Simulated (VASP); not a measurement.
All values below come from PBEsol GGA, VASP's PBE PAW potentials (set 64) (plane waves; VASP). For the first row: Settings: 400 eV cut-off, 13×13×11 Γ-centred mesh, tetrahedra with Blöchl corrections, potentials Hf_pv Ir.

```csv
system,energy (eV/atom)
HfIr (space group P4/mmm),-11.0621
Hf (hcp),-10.5027
Ir (fcc),-9.8195
```

The references are the elements' solids at the same level; no temperature or zero-point terms are added.   Spin-orbit coupling is left out, which shifts such energies by up to tenths of an eV for the heavy elements here.

What is the formation energy per atom of HfIr?

The references average (1×(-10.5027) + 1×(-9.8195))/2 = -10.1611 eV, so the formation energy is -11.0621 − (-10.1611) = -0.901 eV/atom.
